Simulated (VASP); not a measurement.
A periodic (001) film of ZnS (zinc blende) under biaxial in-plane strain, normal axis and ions relaxed with PBEsol. Gaps from PBEsol in VASP (PAW), over mesh and path in the film cell's folded zone.

```csv
strain (%),gap (eV)
-1,2.091
+0,2.079
+1,2.000
```

### Question
Take the slope on the side of compression and predict the gap at -3 %.

### Answer
The slope is -0.012 eV per cent, which gives 2.079 + (-0.012)(-3) = 2.12 eV. The run gave 2.09 eV, -0.02 eV from the line. Both the slope and this miss are small enough to be affected by errors in the relaxed normal axis: at a cutoff of 400 eV the unstrained cell came out slightly too long along the normal to be cubic. The miss alone is therefore no proof of curvature.

Runs of the series that failed, ran out of time, didn't relax or are held back are left out.

The compound is ZnS in the zinc blende structure.
